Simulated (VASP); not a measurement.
Output of a VASP run:

File OSZICAR:
```
       N       E                     dE             d eps       ncg     rms          rms(c)
DAV:   1     0.164937209132E+01    0.16494E+01   -0.39823E+03  2096   0.895E+02
DAV:   2    -0.238505092990E+02   -0.25500E+02   -0.25095E+02  2912   0.130E+02
DAV:   3    -0.241347632900E+02   -0.28425E+00   -0.28211E+00  2696   0.164E+01
DAV:   4    -0.241356283429E+02   -0.86505E-03   -0.88902E-03  3216   0.730E-01
DAV:   5    -0.241356291809E+02   -0.83801E-06   -0.86123E-06  2792   0.160E-02    0.619E+00
DAV:   6    -0.216656151386E+02    0.24700E+01   -0.33598E+00  2400   0.132E+01    0.320E+00
DAV:   7    -0.214978293133E+02    0.16779E+00   -0.63872E-01  2800   0.589E+00    0.996E-01
DAV:   8    -0.214879724706E+02    0.98568E-02   -0.21696E-01  2320   0.495E+00    0.556E-01
DAV:   9    -0.215699813671E+02   -0.82009E-01   -0.50776E-02  2256   0.227E+00    0.256E-01
DAV:  10    -0.215726579801E+02   -0.26766E-02   -0.13519E-02  2344   0.133E+00    0.136E-01
DAV:  11    -0.215720639513E+02    0.59403E-03   -0.20689E-03  2312   0.577E-01    0.470E-02
DAV:  12    -0.215717152499E+02    0.34870E-03   -0.48928E-04  2328   0.288E-01    0.117E-02
DAV:  13    -0.215716796729E+02    0.35577E-04   -0.61578E-05  2632   0.105E-01    0.344E-03
DAV:  14    -0.215716910268E+02   -0.11354E-04   -0.53822E-06  2712   0.303E-02    0.209E-03
DAV:  15    -0.215716871091E+02    0.39177E-05   -0.14941E-06  2376   0.162E-02    0.108E-03
DAV:  16    -0.215716890837E+02   -0.19746E-05   -0.44398E-07  2224   0.100E-02    0.347E-04
DAV:  17    -0.215716886235E+02    0.46022E-06   -0.92466E-08  1560   0.435E-03    0.173E-04
DAV:  18    -0.215716882573E+02    0.36616E-06   -0.26414E-08  1200   0.167E-03    0.880E-05
DAV:  19    -0.215716883419E+02   -0.84550E-07   -0.37470E-09  1104   0.726E-04
   1 F= -.21571688E+02 E0= -.21571688E+02  d E =0.000000E+00
       N       E                     dE             ncg
```

**OUTCAR**
```
------------------------ aborting loop because EDIFF is reached ----------------------------------------
  FORCE on cell =-STRESS in cart. coord.  units (eV):
  Direction    XX          YY          ZZ          XY          YZ          ZX
  --------------------------------------------------------------------------------------
  Total        0.1689077      0.1689077     -0.3203104      0.0000000     -0.0000000      0.0000000
  in kB       10.6979088     10.6979050    -20.2871182      0.0000000     -0.0000000      0.0000000
  external PRESSURE =       0.3695652 kB  Pullay stress =       0.0000000 kB
  volume of cell :       25.30
      direct lattice vectors                 reciprocal lattice vectors
     1.494234175 -2.588089054  0.000000000     0.334619572 -0.193192734  0.000000000
     1.494234175  2.588089054  0.000000000     0.334619572  0.193192734  0.000000000
     0.000000000  0.000000000  3.270644388     0.000000000  0.000000000  0.305750146
 POSITION                                       TOTAL-FORCE (eV/Angst)
 -----------------------------------------------------------------------------------
      0.00000      0.00000      0.00000        -0.000000      0.000000      0.000000
      1.49423      0.86270      1.63532        -0.000000      0.000000      0.000000
      1.49423     -0.86270      1.63532         0.000000     -0.000000      0.000000
 -----------------------------------------------------------------------------------
    total drift:                                0.000000     -0.000000      0.000000
  FREE ENERGIE OF THE ION-ELECTRON SYSTEM (eV)
  ---------------------------------------------------
  free  energy   TOTEN  =       -21.5716883419 eV

  energy  without entropy=      -21.5716883419  energy(sigma->0) =      -21.57168834

 total charge

# of ion       s       p       d       tot
------------------------------------------
    1        0.343   0.360   0.000   0.704
    2        0.690   1.358   0.000   2.048
    3        0.690   1.358   0.000   2.048
--------------------------------------------------
tot          1.723   3.077   0.000   4.800

 Electric field gradients after diagonalization (V/A^2)
 (convention: |V_zz| > |V_xx| > |V_yy|)
----------------------------------------------------------------------
 ion       V_xx      V_yy      V_zz     asymmetry (V_yy - V_xx)/ V_zz
----------------------------------------------------------------------
   1      -0.648    -0.648     1.296       0.000
   2      -5.921    -5.920    11.841       0.000
   3      -5.921    -5.920    11.841       0.000
```
(Selected blocks of OUTCAR.)

POSCAR:
```
AlB2
1
    1.4942341747    -2.5880890536     0.0000000000
    1.4942341747     2.5880890536    -0.0000000000
   -0.0000000000    -0.0000000000     3.2706443878
Al B
1 2
Direct
  0.0000000000   0.0000000000   1.0000000000
  0.3333330000   0.6666670000   0.5000000000
  0.6666670000   0.3333330000   0.5000000000
```

### Question
Write an INCAR and KPOINTS that could have produced this output.

### Answer
One answer among several that fit: the input of the run itself, r2SCAN meta-GGA, plane waves, VASP's PBE PAW potentials (set 64).

**KPOINTS**
```
Automatic
0
G
13 13 11
```

### KPOINTS_OPT
```
k-points along high-symmetry lines
6
Line-mode
Reciprocal
  0.000000   0.000000   0.000000 ! GAMMA
  0.000000   0.500000   0.000000 ! M

  0.000000   0.500000   0.000000 ! M
 -0.333333   0.666667   0.000000 ! K

 -0.333333   0.666667   0.000000 ! K
  0.000000   0.000000   0.000000 ! GAMMA

  0.000000   0.000000   0.000000 ! GAMMA
  0.000000   0.000000   0.500000 ! A

  0.000000   0.000000   0.500000 ! A
  0.000000   0.500000   0.500000 ! L

  0.000000   0.500000   0.500000 ! L
 -0.333333   0.666667   0.500000 ! H

 -0.333333   0.666667   0.500000 ! H
  0.000000   0.000000   0.500000 ! A

  0.000000   0.500000   0.500000 ! L
  0.000000   0.500000   0.000000 ! M

 -0.333333   0.666667   0.500000 ! H
 -0.333333   0.666667   0.000000 ! K
```

INCAR:
```
ALGO=Normal
EDIFF=1E-7
ENCUT=520
ISIF=2
ISMEAR=-5
LASPH=.True.
LCHARG=.False.
LEFG=.True.
LMIXTAU=.True.
LORBIT=11
LREAL=.False.
LWAVE=.False.
METAGGA=R2SCAN
NEDOS=601
NELM=100
PREC=Accurate
SYSTEM=AlB2
```

POTCAR, in this order: Al B (PBE.64 set). Program: vasp_std.

For a metal the tetrahedron method with Blöchl corrections gives inexact stress and forces.

The compound is AlB2 in the AlB2 type structure. It was relaxed first. The electron count is odd and the run is not spin-polarised, which forces a metal.
